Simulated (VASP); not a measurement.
# Cs4TlHgSe4 (a cell with a defect) in VASP: notebook

The runs below take Cs4TlHgSe4 (a cell with a defect) through single point, with PBE.

Program: VASP 6.6.1. These are calculated values, not measurements. Logs are shortened: lines on timing, memory, paths and dates and some standing lists are left out, and cuts for length are marked.

## Step 1: The crystal as given

The cell holds a defect, 10 atoms: a = 8.267 Å, b = 10.057 Å, c = 4.529 Å, α = 92.06°, β = 91.19°, γ = 91.12°.

The cell was built by a generator and needn't be a form met in nature.

## Step 2: Single point, PBE

INCAR reads:

```
SYSTEM = Cs4TlHgSe4
ALGO     = Fast           ! electronic algorithm
EDIFF    = 1E-6           ! SCF threshold, eV
ENCUT    = 520            ! plane-wave cutoff, eV
GGA      = PE             ! functional
ISIF     = 2              ! what is computed and relaxed
ISMEAR   = -1             ! smearing method
LASPH    = .True.         ! aspherical terms in the spheres
LCHARG   = .False.        ! write CHGCAR
LREAL    = .False.        ! projectors in reciprocal space
LWAVE    = .False.        ! write WAVECAR
NBANDS   = 54             ! bands
NELM     = 60             ! most SCF steps
PREC     = Accurate       ! precision mode
SIGMA    = 0.05           ! smearing width, eV
```

KPOINTS reads:

```
k-points
0
Gamma
  2 2 3
  0 0 0
```

POSCAR reads:

```
Cs4TlHgSe4
1.0
    8.2656980000     -0.0804080000     -0.0841080000
   -0.1014840000     10.0548200000     -0.1802250000
   -0.0484130000     -0.0821940000      4.5278340000
Hg Tl Cs Se
1 1 4 4
Direct
    0.4926159463      0.4972112594      0.9931558536
    0.0064671345      0.9880016127     -0.0002267026
    0.4014936119      0.8319173293      0.4921125919
    0.5947672170      0.1809641247      0.5405827467
    0.8848461620      0.6734826792      0.5054310862
    0.1066629578      0.3354593953      0.5002589268
    0.2372106735      0.6008003846      0.9989912538
    0.7555997975      0.3907587948      0.0339571838
    0.7174892501      0.9074273092     -0.0018568100
    0.2800386589      0.0984361298     -0.0094749182
```

Potentials or basis: VASP PAW PBE potentials, release 64 (Hg, Tl_d, Cs_sv, Se).

Launch:

```
> cat potpaw_PBE.64/Hg/POTCAR potpaw_PBE.64/Tl_d/POTCAR potpaw_PBE.64/Cs_sv/POTCAR potpaw_PBE.64/Se/POTCAR > POTCAR
> mpirun -np 1 vasp_std > vasp.out
```

OUTCAR:

```text
SYSTEM = Cs4TlHgSe4
   EDIFF = 1E-6
   ENCUT = 520
   GGA = PE
   ISIF = 2
   ISMEAR = -1
   LASPH = .True.
   LREAL = .False.
   NELM = 60
   PREC = Accurate

 ion  position               nearest neighbor table
   1  0.493  0.497  0.993-   7 2.37   8 2.45
   2  0.006  0.988  1.000-  10 2.50   9 2.51
   3  0.401  0.832  0.492-
   4  0.595  0.181  0.541-
   5  0.885  0.673  0.505-
   6  0.107  0.335  0.500-
   7  0.237  0.601  0.999-   1 2.37
   8  0.756  0.391  0.034-   1 2.45
   9  0.717  0.907  0.998-   2 2.51
  10  0.280  0.098  0.991-   2 2.50

  LATTYP: Found a triclinic cell.
 ALAT       =     4.5288387478
 B/A-ratio  =     2.0993460636
 C/A-ratio  =     2.2206458820
 COS(alpha) =     0.0000564323
 COS(beta)  =     0.0359537857
 COS(gamma) =     0.4943233466

  Lattice vectors:

 A1 = (  -0.0484130000,  -0.0821940000,   4.5278340000)
 A2 = (  -8.3141110000,  -0.0017860000,   4.6119420000)
 A3 = (   0.1014840000, -10.0548200000,   0.1802250000)

Analysis of symmetry for initial positions (statically):
=====================================================================
 Subroutine PRICEL returns:
 Original cell was already a primitive cell.

 Routine SETGRP: Setting up the symmetry group for a
 triclinic supercell.

 Subroutine GETGRP returns: Found  1 space group operations
 (whereof  1 operations were pure point group operations)
 out of a pool of  2 trial point group operations.

The static configuration has the point symmetry C_1 .

Analysis of symmetry for dynamics (positions and initial velocities):
=====================================================================
 Subroutine PRICEL returns:
 Original cell was already a primitive cell.

 Routine SETGRP: Setting up the symmetry group for a
 triclinic supercell.

 Subroutine GETGRP returns: Found  1 space group operations
 (whereof  1 operations were pure point group operations)
 out of a pool of  2 trial point group operations.

The dynamic configuration has the point symmetry C_1 .

 Subroutine INISYM returns: Found  1 space group operations
 (whereof  1 operations are pure point group operations),
[... 96 lines left out ...]
   LREAL  =      F    real-space projection
   EDIFFG = 0.1E-04   stopping-criterion for IOM
   NSW    =      0    number of steps for IOM
   IBRION =     -1    ionic relax: 0-MD 1-quasi-New 2-CG
   NFREE  =      0    steps in history (QN), initial steepest desc. (CG)
   ISIF   =      2    stress and relaxation
   ISYM   =      2    0-nonsym 1-usesym 2-fastsym
   POTIM  = 0.5000    time-step for ionic-motion
   TEBEG  =    0.0;   TEEND  =   0.0 temperature during run
   PSTRESS=    0.0 pullay stress
   NELECT =      85.0000    total number of electrons
   NUPDOWN=      -1.0000    fix difference up-down
   EMIN   =  10.00;   EMAX   =-10.00  energy-range for DOS
   EFERMI =   0.00;   METHOD = LEGACY
   ISMEAR =    -1;   SIGMA  =   0.05  broadening in eV -4-tet -1-fermi 0-gaus
   EFERMI_NEDOS =   21; number of points for ismear=-14 and -15
   IALGO  =     68    algorithm
   IMIX   =      4    mixing-type and parameters
     AMIX     =   0.40;   BMIX     =  1.00
     AMIX_MAG =   1.60;   BMIX_MAG =  1.00
  volume/ion in A,a.u.               =      37.61       253.81
  Fermi-wavevector in a.u.,A,eV,Ry     =   0.997189  1.884413 13.529432  0.994385
  Thomas-Fermi vector in A             =   2.129328
   LORBIT       =      0    0 simple, 1 ext, 2 COOP (PROOUT), +10 PAW based schemes
   GGA     = PE    functional components
   LHFCALC =     F    Hartree Fock is set to
   AEXX    =    0.0000 exact exchange contribution
   IVDW    =     0    specifies the selected vdW correction
   LEPSILON=     F    determine dielectric tensor
   LRPA    =     F    only Hartree local field effects (RPA)
 non-spin polarized calculation
 RMM-DIIS sequential band-by-band and
  energy-cutoff  :      520.00
  volume of cell :      376.11
 maximum number of plane-waves:     10162
 NGX is ok and might be reduce to    64
   NGX = 31   NGY = 37   NGZ = 17

 number of electron      85.0000000 magnetization

 Free energy of the ion-electron system (eV)
  ---------------------------------------------------
  ext. energy  EPLUGINS =         0.00000000
  ---------------------------------------------------
  free energy    TOTEN  =       -26.63987285 eV

  energy without entropy =      -26.59598651  energy(sigma->0) =      -26.61792968

 E-fermi :   2.7971     XC(G=0):  -8.2741

 val. band max:        2.7600615962   @ k =  -0.0000  -0.0000   0.3333
 cond. band min:       2.8167489460   @ k =   0.5000  -0.0000   0.3333
 fundamental gap:      0.0566873498
 Fermi energy:         2.7971462477

 k-point     1 :       0.0000    0.0000    0.0000
  band No.  band energies     occupation
      1     -19.7329      2.00000
      2     -19.6387      2.00000
      3     -19.3817      2.00000
      4     -19.2503      2.00000
      5     -11.2395      2.00000
      6     -10.6677      2.00000
[... 445 lines left out ...]
     53       7.1065      0.00000
     54       7.1957      0.00000

------------------------ aborting loop because EDIFF is reached ----------------------------------------

  FORCE on cell =-STRESS in cart. coord.  units (eV):
  Direction    XX          YY          ZZ          XY          YZ          ZX
  --------------------------------------------------------------------------------------
  -------------------------------------------------------------------------------------
  Total       12.9657182      7.9373847      7.5006355      2.2433966      1.5169683      0.5041890
  in kB       55.2326288     33.8124441     31.9519376      9.5566393      6.4621295      2.1477933
  external PRESSURE =      40.3323368 kB  Pullay stress =       0.0000000 kB

 VOLUME and BASIS-vectors are now :
 -----------------------------------------------------------------------------
  energy-cutoff  :      520.00
  volume of cell :      376.11
      direct lattice vectors                 reciprocal lattice vectors
     8.265698000 -0.080408000 -0.084108000     0.121007424  0.001244933  0.001316448
    -0.101484000 10.054820000 -0.180225000     0.000986387  0.099497308  0.001816726
    -0.048413000 -0.082194000  4.527834000     0.002287068  0.003983497  0.220952920

 POSITION                                       TOTAL-FORCE (eV/Angst)
 -----------------------------------------------------------------------------------
      3.97327      4.87813      4.36580         0.786662     -0.379105      0.136148
     -0.09521      9.85148      4.34820         0.166555     -0.353966      0.075818
      3.21037      8.29205      2.04450        -0.052606      0.113883      0.056407
      4.87163      1.72730      2.36503        -0.059438     -0.457238     -0.372667
      7.22105      6.65905      2.09271         0.048012     -0.265383     -0.036476
      0.82338      3.32329      2.19566        -0.077823      0.036230     -0.014843
      1.85138      5.93976      4.39504        -1.177675      0.366182     -0.116905
      6.20426      3.86546      0.01978         0.586380      0.468951      0.067675
      5.79014      8.98429      4.29554        -1.054967     -0.141157      0.148196
      2.25677      0.88582      4.44364         0.834900      0.611603      0.056647
 -----------------------------------------------------------------------------------
    total drift:                               -0.000101      0.000259     -0.000061

  FREE ENERGIE OF THE ION-ELECTRON SYSTEM (eV)
  ---------------------------------------------------
  free  energy   TOTEN  =       -26.6398728473 eV

  energy  without entropy=      -26.5959865140  energy(sigma->0) =      -26.61792968
```

It took 2.9 min on 1 thread of AMD EPYC 9R45 (Zen 5), shared host; peak memory 0.5 GiB.

What came out:

* Free energy: -26.6399 eV
* Pressure: 4.0 GPa
* Largest force: 1.239 eV/Å
* Band gap on the k mesh: none (metal or under the smearing width)

Forces in eV/Å, atoms in the order of the input:
```
Hg   0.787 -0.379  0.136
Tl   0.167 -0.354  0.076
Cs  -0.053  0.114  0.056
Cs  -0.059 -0.457 -0.373
Cs   0.048 -0.265 -0.036
Cs  -0.078  0.036 -0.015
Se  -1.178  0.366 -0.117
Se   0.586  0.469  0.068
Se  -1.055 -0.141  0.148
Se   0.835  0.612  0.057
```

Stress tensor (GPa, compression positive):
```
5.52 0.96 0.21
0.96 3.38 0.65
0.21 0.65 3.20
```

Caveat: the k mesh is coarse (spacing up to 0.46 Å⁻¹), so the values aren't converged.

## Step 3: Single point, PBE

INCAR reads:

```
SYSTEM = Cs4TlHgSe4
PREC     = Accurate       ! precision mode
ENCUT    = 520            ! plane-wave cutoff, eV
EDIFF    = 1E-6           ! SCF threshold, eV
ISMEAR   = -1             ! smearing method
SIGMA    = 0.05           ! smearing width, eV
LREAL    = .FALSE.        ! projectors in reciprocal space
LASPH    = .TRUE.         ! aspherical terms in the spheres
NELM     = 60             ! most SCF steps
ALGO     = Fast           ! electronic algorithm
ISIF     = 2              ! what is computed and relaxed
LWAVE    = .FALSE.        ! write WAVECAR
LCHARG   = .TRUE.         ! write CHGCAR
GGA      = PE             ! functional
LELF     = .TRUE.         ! ELF
LVHAR    = .TRUE.       
NBANDS   = 54             ! bands
```

KPOINTS reads:

```
Automatic mesh
0
G
  2 2 3
  0 0 0
```

POSCAR reads:

```
Cs4TlHgSe4
1.0
    8.2656980000     -0.0804080000     -0.0841080000
   -0.1014840000     10.0548200000     -0.1802250000
   -0.0484130000     -0.0821940000      4.5278340000
Hg Tl Cs Se
1 1 4 4
Direct
    0.4981980792      0.4960600313      0.9962553537
    0.0076304572      0.9868987372     -0.0013917013
    0.4022898381      0.8351324441      0.5037847100
    0.5905410602      0.1807488026      0.5445221005
    0.8873744621      0.6695252659      0.4952433067
    0.1011765460      0.3359526806      0.4901979244
    0.2307202049      0.5983418602      1.0050484573
    0.7550745012      0.3995985481      0.0402151348
    0.7073323340      0.9020372259     -0.0024970070
    0.2907724845      0.1040048669     -0.0182035010
```

Potentials or basis: VASP PAW PBE potentials, release 64 (Hg, Tl_d, Cs_sv, Se).

Launch:

```
> cat potpaw_PBE.64/Hg/POTCAR potpaw_PBE.64/Tl_d/POTCAR potpaw_PBE.64/Cs_sv/POTCAR potpaw_PBE.64/Se/POTCAR > POTCAR
> mpirun -np 1 vasp_std > vasp.out
```

Wall time 2.8 min (1 thread of AMD EPYC 9R45 (Zen 5), shared host); peak memory 0.5 GiB.

Results (log left out):

* Free energy: -26.7740 eV
* Pressure: 3.6 GPa
* Largest force: 1.436 eV/Å
* Band gap on the k mesh: none (metal or under the smearing width)

Forces in eV/Å, atoms in the order of the input:
```
Hg  -1.151  0.596  0.075
Tl   0.064 -0.218  0.056
Cs  -0.183 -0.087 -0.087
Cs   0.201 -0.313 -0.416
Cs   0.040 -0.059  0.082
Cs   0.015 -0.002  0.047
Se  -0.222 -0.016 -0.142
Se   1.416 -0.238  0.004
Se  -0.177  0.099  0.170
Se  -0.004  0.239  0.211
```

Stress tensor (GPa, compression positive):
```
4.57 0.44 0.25
0.44 3.08 0.53
0.25 0.53 3.23
```

Levels at points of the mesh, in eV from the Fermi level:
```tsv
k point	band 38	band 39	band 40	band 41	band 42	band 43	band 44	band 45	band 46	band 47
(0.00, 0.00, 0.00)	-1.63	-1.46	-1.45	-1.43	-1.19	-0.24	0.97	1.34	2.29	2.41
(0.50, 0.00, 0.00)	-1.74	-1.47	-1.36	-1.32	-1.16	0.03	0.66	1.84	1.93	2.82
(0.00, 0.50, 0.00)	-1.74	-1.69	-1.65	-1.39	-1.18	-0.06	0.85	1.72	2.06	2.66
(0.50, 0.50, 0.00)	-1.71	-1.65	-1.50	-1.39	-1.17	0.09	0.83	1.59	1.76	2.84
```

Caveat: the k mesh is coarse (spacing up to 0.46 Å⁻¹), so the values aren't converged. Spin-orbit coupling is left out, which matters for the levels of Cs, Hg, Tl.

## Step 4: Single point, PBE

INCAR reads:

```
SYSTEM = Cs4TlHgSe4
PREC = Accurate
ENCUT = 520
EDIFF = 1E-6
ISMEAR = -1
SIGMA = 0.05
LREAL = .False.
LASPH = .True.
NELM = 60
ALGO = Fast
ISIF = 2
LWAVE = .False.
LCHARG = .True.
GGA = PE
LELF = .True.
LVHAR = .True.
NBANDS = 54
```

KPOINTS reads:

```
regular mesh
0
Gamma
  2 2 3
  0 0 0
```

POSCAR reads:

```
Cs4TlHgSe4
1.0
    8.2656980000     -0.0804080000     -0.0841080000
   -0.1014840000     10.0548200000     -0.1802250000
   -0.0484130000     -0.0821940000      4.5278340000
Hg Tl Cs Se
1 1 4 4
Direct
    0.5014572944      0.4958815744      0.9997420018
    0.0089411479      0.9853794870     -0.0023428332
    0.4024480892      0.8381018291      0.5148914483
    0.5869960086      0.1796401331      0.5458066049
    0.8900358287      0.6654110623      0.4855884386
    0.0957496081      0.3364436737      0.4804431587
    0.2231847834      0.5957090871      1.0095238244
    0.7617475059      0.4077380490      0.0463914201
    0.6960525717      0.8970882576     -0.0013168944
    0.3015980531      0.1107983473     -0.0246180754
```

Launch:

```
> cat potpaw_PBE.64/Hg/POTCAR potpaw_PBE.64/Tl_d/POTCAR potpaw_PBE.64/Cs_sv/POTCAR potpaw_PBE.64/Se/POTCAR > POTCAR
> mpirun -np 1 vasp_std > vasp.out
```

It took 2.4 min on 1 thread of AMD EPYC 9R45 (Zen 5), shared host; peak memory 0.5 GiB.

It converged, with:

```yaml
Free_energy: -26.6587 eV
Pressure: 3.2 GPa
Largest_force: 2.042 eV/Å
Band_gap_on_the_k_mesh: none (metal or under the smearing width)
```

Forces on the atoms (eV/Å):
```
Hg  -1.844  0.875  0.062
Tl  -0.017 -0.131  0.028
Cs  -0.347 -0.265 -0.231
Cs   0.529 -0.096 -0.481
Cs   0.021  0.212  0.248
Cs   0.129 -0.082  0.133
Se   0.427 -0.176 -0.173
Se   1.284 -0.556 -0.197
Se   0.578  0.281  0.214
Se  -0.760 -0.062  0.396
```

Stress tensor (GPa, compression positive):
```
3.48 0.25 0.25
0.25 2.75 0.49
0.25 0.49 3.43
```

Levels at points of the mesh, in eV from the Fermi level:
```tsv
k point	band 40	band 41	band 42	band 43	band 44	band 45
(0.00, 0.00, 0.00)	-1.11	-1.07	-0.85	-0.20	1.18	1.52
(0.50, 0.00, 0.00)	-1.06	-0.97	-0.85	0.00	0.91	2.10
(0.00, 0.50, 0.00)	-1.25	-1.06	-0.85	-0.04	1.09	1.87
(0.50, 0.50, 0.00)	-1.20	-1.04	-0.85	0.06	1.02	1.82
```

Caveat: the k mesh is coarse (spacing up to 0.46 Å⁻¹), so the values aren't converged.
